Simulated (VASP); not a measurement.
VASP, PAW. Band gap of MnO2 (rutile) (no spin-orbit coupling; collinear antiferromagnetic order with the cell's two Mn antiparallel, a simplification of the real helical order). mBJ is a potential without an energy functional, so only the levels count.

```csv
level,band gap (eV)
r2SCAN (own cell),0.33
```

Question: Estimate the band gap from LDA (own cell), mBJ (TB09) (PBE cell), PBEsol (own cell).

Answer: 
LDA (own cell): 0 (metallic) eV
mBJ (TB09) (PBE cell): 1.38 eV
PBEsol (own cell): 0 (metallic) eV

Only levels that ran to the end are used. Left out are those held back, those with too coarse a band path, GW runs whose mesh misses a band edge, hybrids' fits of cells that aren't cubic and levels without matching references; a question may draw on a part of the rest.

The compound is MnO2 in the rutile structure.
